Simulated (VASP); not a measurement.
VASP runs on Sc (hcp) share one base input (PBE GGA, plane waves, VASP's PBE PAW potentials (set 64)) and change the settings named in each case.

### KPOINTS
```
Automatic mesh
0
Gamma
11 11 7
0 0 0
```

### INCAR
```
SYSTEM  =  Sc
PREC  =  Accurate; ENCUT  =  400; LREAL  =  .False.
LASPH  =  .True.
EDIFF  =  1E-6; NELM  =  100; ALGO  =  Normal
LMAXMIX  =  4
ISMEAR  =  1; SIGMA  =  0.1
GGA  =  PE
ISIF  =  2
LWAVE  =  .False.; LCHARG  =  .False.
```

File POSCAR:
```
Sc
1
    1.6819790000    -2.8532640000     0.0000000000
    1.6819790000     2.8532640000     0.0000000000
    0.0000000000     0.0000000000     5.1284800000
Sc
2
Direct
  0.3333330000   0.6666670000   0.2500000000
  0.6900580000   0.3567240000   0.7500000000
```

POTCAR, in this order: Sc_sv (PBE.64 set). Program: vasp_std.

| change | E(σ→0) (eV/atom) | largest force (eV/Å) | −TS (eV) |
|---|---|---|---|
| base run | -6.2445 | 0.117 | -0.0003 |
| ISMEAR = 0, NELECT = 21.5, SIGMA = 0.05 | -7.1632 | 0.140 | -0.0042 |
| ISMEAR = 0, NELECT = 21.9, SIGMA = 0.05 | -6.4289 | 0.124 | -0.0050 |
| ISMEAR = 0, NELECT = 21.98, SIGMA = 0.05 | -6.2814 | 0.118 | -0.0053 |
| ISMEAR = 0, NELECT = 22.02, SIGMA = 0.05 | -6.2076 | 0.115 | -0.0054 |
| ISMEAR = 0, NELECT = 22.1, SIGMA = 0.05 | -6.0598 | 0.111 | -0.0057 |
| ISMEAR = 0, NELECT = 22.5, SIGMA = 0.05 | -5.3199 | 0.116 | -0.0057 |
 Charged cells carry a uniform compensating background. Their energies depend on the arbitrary zero of the average potential, so the fall in energy as electrons are removed doesn't mean that the charged metal is more stable.

Left out are runs that ran out of time, are held back, or changed the cell or the kind of run, fixed moments of cells without a moment, rows past the twelfth, gaps on odd meshes, pressures of charged cells and columns that move by less than the noise.

The compound is Sc in the hcp structure. The cell was not relaxed at this level, it is distorted from the ideal structure.
